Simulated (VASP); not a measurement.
Calculation: PBE GGA, VASP's PBE PAW potentials (set 64) (plane waves; VASP 6.6.1).

VASP ran on this input.

**KPOINTS**
```
Automatic
0
gamma
  8 8 7
```

### INCAR
```
# general
SYSTEM   =  MoP
PREC     =  Accurate
ENCUT    =  300
LREAL    =  F
LASPH    =  T

# electronic loop
EDIFF    =  1E-6
NELM     =  100
ALGO     =  Normal
LMAXMIX  =  4

# smearing
ISMEAR   =  -1
SIGMA    =  0.1

# functional
GGA      =  PE

# ions
ISIF     =  2

# output
LWAVE    =  F
LCHARG   =  F
```

### POSCAR
```
MoP
1
    3.2347600000     0.0000000000     0.0000000000
   -1.6173800000     2.8013840000     0.0000000000
    0.0000000000     0.0000000000     3.1822800000
Mo P
1 1
Direct
  0.0000000000   0.0000000000   0.0000000000
  0.3333330000   0.6666670000   0.5000000000
```

POTCAR, in this order: Mo_sv P (PBE.64 set). Program: vasp_std.

Task: What will the output report for the number of irreducible k-points (NKPTS), largest plane-wave count, number of space-group operations, FFT grid (NGX, NGY, NGZ)?

Result: 
| Item | Value |
|---|---|
| number of irreducible k-points (NKPTS) | 40 |
| largest plane-wave count | 354 |
| number of space-group operations | 12 |
| FFT grid (NGX, NGY, NGZ) | 18 × 18 × 18 |

The structure comes from a computed database's MoP entry (P-6m2); how it stands against other phases isn't given here. The cell was not relaxed at this level. The electron count is odd and the run is not spin-polarised, which forces a metal.
